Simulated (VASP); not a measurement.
# Tl2HgGeSe4 (I-42m) in VASP: further runs

The runs below take Tl2HgGeSe4 through single point, with PBE.

Program: VASP 6.6.1. These are calculated values, not measurements. Logs are shortened: lines on timing, memory, paths and dates and some standing lists are left out, and cuts for length are marked.

## (1) The cell of the first run

Symmetry: I-42m, No. 121, tetragonal system. Conventional cell: a = 7.965 Å, b = 7.965 Å, c = 6.822 Å, α = 90.00°, β = 90.00°, γ = 90.00°. Within 4.3 Å of Tl (site symmetry 222) lie 8 Se at 3.30 to 3.54 Å and 2 Tl at 3.41 Å and 2 Ge at 3.98 Å and 2 Hg at 3.98 Å. Within 3.2 Å of Ge (site symmetry -42m) lie 4 Se at 2.40 Å. Within 3.6 Å of Hg (site symmetry -42m) lie 4 Se at 2.72 Å and 2 Ge at 3.41 Å. Se (site symmetry m) has 1 Ge at 2.40 Å and 1 Hg at 2.72 Å and 2 Tl at 3.30 Å within 3.4 Å.

## (2) Single point, PBE

INCAR reads:

```
  PREC = Accurate
  ENCUT = 520
  EDIFF = 1E-6
  ISMEAR = 0
  SIGMA = 0.01
  LREAL = F
  LASPH = T
  NELM = 100
  ALGO = Fast
  ISIF = 2
  LWAVE = F
  LCHARG = F
  GGA = PE
  NBANDS = 48
```

KPOINTS reads:

```
regular mesh
0
Gamma
  4 4 4
```

POSCAR reads:

```
Tl2HgGeSe4
1.0
   -3.9823831245      3.9823831245      3.4108755590
    3.9823831245     -3.9823831245      3.4108755590
    3.9823831245      3.9823831245     -3.4108755590
Tl Ge Hg Se
2 1 1 4
Direct
    0.5000000000      1.0000000000      0.5000000000
    1.0000000000      0.5000000000      0.5000000000
    1.0000000000      1.0000000000      1.0000000000
    0.5000000000      0.5000000000      1.0000000000
    0.3843821218      0.3843821218      0.3380707112
    0.6156178782      0.9536885895      0.0000000000
    0.0463114105      0.0463114105      0.6619292888
    0.9536885895      0.6156178782      0.0000000000
```

Potentials or basis: VASP PAW PBE potentials, release 64 (Tl_d, Ge_d, Hg, Se).

Launch:

```console
> cat potpaw_PBE.64/Tl_d/POTCAR potpaw_PBE.64/Ge_d/POTCAR potpaw_PBE.64/Hg/POTCAR potpaw_PBE.64/Se/POTCAR > POTCAR
> mpirun -np 1 vasp_std > vasp.out
```

OUTCAR:

```text
PREC = Accurate
   ENCUT = 520
   EDIFF = 1E-6
   ISMEAR = 0
   LREAL = F
   LASPH = T
   NELM = 100
   ISIF = 2
   GGA = PE

 ion  position               nearest neighbor table
   1  0.500  0.000  0.500-   6 3.30   8 3.30   7 3.30   5 3.30   2 3.41   2 3.41   4 3.98   4 3.98

   2  0.000  0.500  0.500-   8 3.30   6 3.30   7 3.30   5 3.30   1 3.41   1 3.41   4 3.98   4 3.98

   3  0.000  0.000  0.000-   7 2.40   5 2.40   6 2.40   8 2.40
   4  0.500  0.500  0.000-   5 2.72   7 2.72   6 2.72   8 2.72   1 3.98   2 3.98   1 3.98   2 3.98

   5  0.384  0.384  0.338-   3 2.40   4 2.72   1 3.30   2 3.30
   6  0.616  0.954  0.000-   3 2.40   4 2.72   2 3.30   1 3.30
   7  0.046  0.046  0.662-   3 2.40   4 2.72   2 3.30   1 3.30
   8  0.954  0.616  0.000-   3 2.40   4 2.72   1 3.30   2 3.30

  LATTYP: Found a body centered tetragonal cell.
 ALAT       =     7.9647662490
 C/A-ratio  =     0.8564910639

  Lattice vectors:

 A1 = (  -3.9823831245,   3.9823831245,   3.4108755590)
 A2 = (   3.9823831245,  -3.9823831245,   3.4108755590)
 A3 = (   3.9823831245,   3.9823831245,  -3.4108755590)

Analysis of symmetry for initial positions (statically):
=====================================================================
 Subroutine PRICEL returns:
 Original cell was already a primitive cell.

 Routine SETGRP: Setting up the symmetry group for a
 body centered tetragonal supercell.

 Subroutine GETGRP returns: Found  8 space group operations
 (whereof  8 operations were pure point group operations)
 out of a pool of 16 trial point group operations.

The static configuration has the point symmetry D_2d.

Analysis of symmetry for dynamics (positions and initial velocities):
=====================================================================
 Subroutine PRICEL returns:
 Original cell was already a primitive cell.

 Routine SETGRP: Setting up the symmetry group for a
 body centered tetragonal supercell.

 Subroutine GETGRP returns: Found  8 space group operations
 (whereof  8 operations were pure point group operations)
 out of a pool of 16 trial point group operations.

The dynamic configuration has the point symmetry D_2d.

 Subroutine INISYM returns: Found  8 space group operations
 (whereof  8 operations are pure point group operations),
 and found     1 'primitive' translations

----------------------------------------------------------------------------------------

                                     Primitive cell

  volume of cell :     216.3774

  direct lattice vectors                    reciprocal lattice vectors
    -3.982383125  3.982383125  3.410875559     0.000000000  0.125552963  0.146589927
     3.982383125 -3.982383125  3.410875559     0.125552963  0.000000000  0.146589927
     3.982383125  3.982383125 -3.410875559     0.125552963  0.125552963  0.000000000

  length of vectors
     6.584286049  6.584286049  6.584286049     0.193008169  0.193008169  0.177558703

  position of ions in fractional coordinates (direct lattice)
     0.500000000  0.000000000  0.500000000
     0.000000000  0.500000000  0.500000000
     0.000000000  0.000000000  0.000000000
     0.500000000  0.500000000  0.000000000
     0.384382122  0.384382122  0.338070711
     0.615617878  0.953688589  0.000000000
     0.046311411  0.046311411  0.661929289
     0.953688589  0.615617878  0.000000000

  ion indices of the primitive-cell ions
   primitive index   ion index
                 1           1
                 2           2
                 3           3
                 4           4
                 5           5
                 6           6
                 7           7
                 8           8

----------------------------------------------------------------------------------------

 KPOINTS: regular mesh

Automatic generation of k-mesh.
 Grid dimensions read from file:
 generate k-points for:    4    4    4

 Generating k-lattice:

  Cartesian coordinates                     Fractional coordinates (reciprocal lattice)
     0.000000000  0.031388241  0.036647482     0.250000000 -0.000000000  0.000000000
     0.031388241  0.000000000  0.036647482    -0.000000000  0.250000000  0.000000000
     0.031388241  0.031388241  0.000000000     0.000000000  0.000000000  0.250000000

  Length of vectors
     0.048252042  0.048252042  0.044389676

  Shift w.r.t. Gamma in fractional coordinates (k-lattice)
     0.000000000  0.000000000  0.000000000

 Subroutine IBZKPT returns following result:
 ===========================================

 Found     13 irreducible k-points:

 Following reciprocal coordinates:
            Coordinates               Weight
  0.000000  0.000000  0.000000      1.000000
  0.250000 -0.000000  0.000000      8.000000
  0.500000 -0.000000  0.000000      4.000000
  0.250000  0.250000  0.000000      8.000000
  0.500000  0.250000  0.000000     16.000000
 -0.250000  0.250000  0.000000      4.000000
  0.500000  0.500000  0.000000      2.000000
  0.250000  0.250000  0.250000      2.000000
 -0.250000  0.250000  0.250000      4.000000
  0.500000  0.500000  0.250000      4.000000
 -0.250000  0.500000  0.250000      8.000000
 -0.250000 -0.250000  0.250000      2.000000
  0.500000  0.500000  0.500000      1.000000
   k-points           NKPTS =     13   k-points in BZ     NKDIM =     13   number of bands    NBANDS=     48
   number of dos      NEDOS =    301   number of ions     NIONS =      8
   total plane-waves  NPLWV = 125000
   dimension x,y,z NGX =    50 NGY =   50 NGZ =   50
   dimension x,y,z NGXF=   100 NGYF=  100 NGZF=  100
   ions per type =               2   1   1   4
   NGX,Y,Z   is equivalent  to a cutoff of  12.62, 12.62, 12.62 a.u.
   NGXF,Y,Z  is equivalent  to a cutoff of  25.25, 25.25, 25.25 a.u.
 SYSTEM =  unknown system
   PREC   = accura    normal or accurate (medium, high low for compatibility)
   ISTART =      0    job   : 0-new  1-cont  2-samecut
   ICHARG =      2    charge: 1-file 2-atom 10-const
   ISPIN  =      1    spin polarized calculation?
   LNONCOLLINEAR =      F non collinear calculations
   LSORBIT =      F    spin-orbit coupling
   LASPH  =      T    aspherical Exc in radial PAW
   ENCUT  =  520.0 eV  38.22 Ry    6.18 a.u.  12.24 12.24 12.24*2*pi/ulx,y,z
   NELM   =    100;   NELMIN=  2; NELMDL= -5     # of ELM steps
   EDIFF  = 0.1E-05   stopping-criterion for ELM
   LREAL  =      F    real-space projection
   EDIFFG = 0.1E-04   stopping-criterion for IOM
   NSW    =      0    number of steps for IOM
   IBRION =     -1    ionic relax: 0-MD 1-quasi-New 2-CG
   NFREE  =      0    steps in history (QN), initial steepest desc. (CG)
   ISIF   =      2    stress and relaxation
   ISYM   =      2    0-nonsym 1-usesym 2-fastsym
   POTIM  = 0.5000    time-step for ionic-motion
   TEBEG  =    0.0;   TEEND  =   0.0 temperature during run
   PSTRESS=    0.0 pullay stress
   NELECT =      76.0000    total number of electrons
   NUPDOWN=      -1.0000    fix difference up-down
   EMIN   =  10.00;   EMAX   =-10.00  energy-range for DOS
   EFERMI =   0.00;   METHOD = LEGACY
   ISMEAR =     0;   SIGMA  =   0.01  broadening in eV -4-tet -1-fermi 0-gaus
   EFERMI_NEDOS =   21; number of points for ismear=-14 and -15
   IALGO  =     68    algorithm
   IMIX   =      4    mixing-type and parameters
     AMIX     =   0.40;   BMIX     =  1.00
     AMIX_MAG =   1.60;   BMIX_MAG =  1.00
  volume/ion in A,a.u.               =      27.05       182.52
  Fermi-wavevector in a.u.,A,eV,Ry     =   1.155071  2.182768 18.152746  1.334189
  Thomas-Fermi vector in A             =   2.291703
   LORBIT       =      0    0 simple, 1 ext, 2 COOP (PROOUT), +10 PAW based schemes
   GGA     = PE    functional components
   LHFCALC =     F    Hartree Fock is set to
   AEXX    =    0.0000 exact exchange contribution
   IVDW    =     0    specifies the selected vdW correction
   LEPSILON=     F    determine dielectric tensor
   LRPA    =     F    only Hartree local field effects (RPA)
 non-spin polarized calculation
 RMM-DIIS sequential band-by-band and
 Gauss-broadening in eV      SIGMA  =   0.01
  energy-cutoff  :      520.00
  volume of cell :      216.38
 maximum number of plane-waves:      5881
 NGX is ok and might be reduce to    50
   NGX = 25   NGY = 25   NGZ = 25

 number of electron      76.0000008 magnetization

 Free energy of the ion-electron system (eV)
  ---------------------------------------------------
  ext. energy  EPLUGINS =         0.00000000
  ---------------------------------------------------
  free energy    TOTEN  =       -25.68284701 eV

  energy without entropy =      -25.68284701  energy(sigma->0) =      -25.68284701

 E-fermi :   3.6724     XC(G=0):  -9.4593

 val. band max:        3.5813038369   @ k =   0.5000   0.5000   0.5000
 cond. band min:       4.2136690264   @ k =   0.5000   0.5000   0.5000
 fundamental gap:      0.6323651895
 Fermi energy:         3.6723644281

 k-point     1 :       0.0000    0.0000    0.0000
  band No.  band energies     occupation
      1     -21.5908      2.00000
      2     -21.5908      2.00000
      3     -21.5859      2.00000
      4     -21.5628      2.00000
      5     -21.5574      2.00000
      6     -10.3418      2.00000
[... 40 lines left out ...]
     47       9.2036      0.00000
     48       9.2974      0.00000

 k-point     2 :       0.2500   -0.0000    0.0000
  band No.  band energies     occupation
      1     -21.5907      2.00000
      2     -21.5907      2.00000
      3     -21.5859      2.00000
      4     -21.5628      2.00000
      5     -21.5574      2.00000
      6     -10.2024      2.00000
[... 40 lines left out ...]
     47       8.8807      0.00000
     48       9.3595      0.00000

 k-point     3 :       0.5000   -0.0000    0.0000
  band No.  band energies     occupation
      1     -21.5907      2.00000
      2     -21.5907      2.00000
      3     -21.5859      2.00000
      4     -21.5627      2.00000
      5     -21.5574      2.00000
      6     -10.0158      2.00000
[... 40 lines left out ...]
     47       8.2097      0.00000
     48       8.3270      0.00000

 k-point     4 :       0.2500    0.2500    0.0000
  band No.  band energies     occupation
      1     -21.5907      2.00000
      2     -21.5907      2.00000
      3     -21.5859      2.00000
      4     -21.5627      2.00000
      5     -21.5574      2.00000
      6     -10.0189      2.00000
[... 397 lines left out ...]
     47       8.2068      0.00000
     48       8.4868      0.00000

 k-point    12 :      -0.2500   -0.2500    0.2500
  band No.  band energies     occupation
      1     -21.5907      2.00000
      2     -21.5907      2.00000
      3     -21.5859      2.00000
      4     -21.5627      2.00000
      5     -21.5574      2.00000
      6     -10.0455      2.00000
[... 40 lines left out ...]
     47       8.1896      0.00000
     48       9.1863      0.00000

 k-point    13 :       0.5000    0.5000    0.5000
  band No.  band energies     occupation
      1     -21.5907      2.00000
      2     -21.5907      2.00000
      3     -21.5858      2.00000
      4     -21.5628      2.00000
      5     -21.5574      2.00000
      6      -9.9450      2.00000
[... 40 lines left out ...]
     47       7.7873      0.00000
     48       7.7873      0.00000

------------------------ aborting loop because EDIFF is reached ----------------------------------------

  FORCE on cell =-STRESS in cart. coord.  units (eV):
  Direction    XX          YY          ZZ          XY          YZ          ZX
  --------------------------------------------------------------------------------------
  -------------------------------------------------------------------------------------
  Total        2.7101075      2.7101075      2.7847116      0.0000000      0.0000000      0.0000000
  in kB       20.0671254     20.0671254     20.6195348      0.0000000      0.0000000      0.0000000
  external PRESSURE =      20.2512619 kB  Pullay stress =       0.0000000 kB

 VOLUME and BASIS-vectors are now :
 -----------------------------------------------------------------------------
  energy-cutoff  :      520.00
  volume of cell :      216.38
      direct lattice vectors                 reciprocal lattice vectors
    -3.982383125  3.982383125  3.410875559     0.000000000  0.125552963  0.146589927
     3.982383125 -3.982383125  3.410875559     0.125552963  0.000000000  0.146589927
     3.982383125  3.982383125 -3.410875559     0.125552963  0.125552963  0.000000000

 POSITION                                       TOTAL-FORCE (eV/Angst)
 -----------------------------------------------------------------------------------
      0.00000      3.98238      0.00000        -0.000000     -0.000000     -0.000000
      3.98238      0.00000      0.00000        -0.000000     -0.000000     -0.000000
      0.00000      0.00000      0.00000        -0.000000      0.000000     -0.000000
      0.00000      0.00000      3.41088        -0.000000     -0.000000     -0.000000
      1.34633      1.34633      1.46904         0.017915      0.017915     -0.012776
      1.34633     -1.34633      5.35271         0.017915     -0.017915      0.012776
      2.63606      2.63606     -1.94183        -0.017915     -0.017915     -0.012776
     -1.34633      1.34633      5.35271        -0.017915      0.017915      0.012776
 -----------------------------------------------------------------------------------
    total drift:                                0.000004      0.000004      0.000005

  FREE ENERGIE OF THE ION-ELECTRON SYSTEM (eV)
  ---------------------------------------------------
  free  energy   TOTEN  =       -25.6828470074 eV

  energy  without entropy=      -25.6828470074  energy(sigma->0) =      -25.68284701
```

Wall time 6.5 min (1 thread of Intel Xeon Platinum 8375C at 2.90GHz (Ice Lake), shared host); peak memory 0.44 GiB.

What came out:

```yaml
Free_energy: -25.6828 eV
Pressure: 2.0 GPa
Largest_force: 0.028 eV/Å
Band_gap_on_the_k_mesh: 0.63 eV
```

Forces on the atoms (eV/Å):
```
Tl   0.000  0.000  0.000
Tl   0.000  0.000  0.000
Ge   0.000  0.000  0.000
Hg   0.000  0.000  0.000
Se   0.018  0.018 -0.013
Se   0.018 -0.018  0.013
Se  -0.018 -0.018 -0.013
Se  -0.018  0.018  0.013
```

Levels at points of the mesh, in eV from the valence-band top:
| k point | band 36 | band 37 | band 38 | band 39 | band 40 | band 41 |
| --- | --- | --- | --- | --- | --- | --- |
| (0.00, 0.00, 0.00) | -1.29 | -1.22 | -0.95 | 1.74 | 2.33 | 3.01 |
| (0.50, 0.00, 0.00) | -1.15 | -1.03 | -0.81 | 1.19 | 1.61 | 2.99 |
| (0.50, 0.50, 0.00) | -1.01 | -0.89 | -0.74 | 1.05 | 1.48 | 1.72 |
| (0.50, 0.50, 0.50) | -0.94 | -0.89 | 0.00 | 0.63 | 1.45 | 2.50 |

Caveat: spin-orbit coupling is left out, which moves the levels of the heavy elements. A k mesh can miss the band edges.

## (3) Single point, PBE

INCAR reads:

```
SYSTEM = Tl2HgGeSe4
ALGO = Fast
EDIFF = 1E-6
ENCUT = 520
GGA = PE
ISIF = 2
ISMEAR = 0
LASPH = .TRUE.
LCHARG = .FALSE.
LREAL = .FALSE.
LWAVE = .FALSE.
NBANDS = 48
NELM = 100
PREC = Accurate
SIGMA = 0.05
```

KPOINTS reads:

```
k-points
0
G
  6 6 6
  0 0 0
```

POSCAR reads:

```
Tl2HgGeSe4
1.0
   -3.9823831245      3.9823831245      3.4108755590
    3.9823831245     -3.9823831245      3.4108755590
    3.9823831245      3.9823831245     -3.4108755590
Tl Ge Hg Se
2 1 1 4
Direct
    0.5000000000      0.0000000000      0.5000000000
    0.0000000000      0.5000000000      0.5000000000
    0.0000000000      0.0000000000      0.0000000000
    0.5000000000      0.5000000000      0.0000000000
    0.3843821218      0.3843821218      0.3380707112
    0.6156178782      0.9536885895      0.0000000000
    0.0463114105      0.0463114105      0.6619292888
    0.9536885895      0.6156178782      0.0000000000
```

Potentials or basis: VASP PAW PBE potentials, release 64 (Tl_d, Ge_d, Hg, Se).

Launch:

```console
> cat potpaw_PBE.64/Tl_d/POTCAR potpaw_PBE.64/Ge_d/POTCAR potpaw_PBE.64/Hg/POTCAR potpaw_PBE.64/Se/POTCAR > POTCAR
> mpirun -np 1 vasp_std > vasp.out
```

Wall time 6.4 min (1 thread of Intel Xeon Platinum 8488C (Sapphire Rapids), shared host); peak memory 0.55 GiB.

The run converged. Its results:

| Item | Value |
| --- | --- |
| Free energy | -25.6851 eV |
| Pressure | 2.0 GPa |
| Largest force | 0.029 eV/Å |
| Band gap on the k mesh | 0.59 eV (least direct gap 0.63 eV) |

Forces in eV/Å, atoms in the order of the input:
```
Tl   0.000  0.000  0.000
Tl   0.000  0.000  0.000
Ge   0.000  0.000  0.000
Hg   0.000  0.000  0.000
Se   0.019  0.019 -0.013
Se   0.019 -0.019  0.013
Se  -0.019 -0.019 -0.013
Se  -0.019  0.019  0.013
```

Levels at points of the mesh, in eV from the valence-band top:
```tsv
k point	band 36	band 37	band 38	band 39	band 40	band 41
(0.00, 0.00, 0.00)	-1.29	-1.22	-0.95	1.74	2.33	3.01
(0.50, 0.00, 0.00)	-1.15	-1.03	-0.81	1.19	1.61	2.99
(0.50, 0.50, 0.00)	-1.01	-0.89	-0.74	1.05	1.48	1.72
(0.50, 0.50, 0.50)	-0.94	-0.89	0.00	0.63	1.45	2.50
```

Caveat: spin-orbit coupling is left out, which moves the levels of the heavy elements.
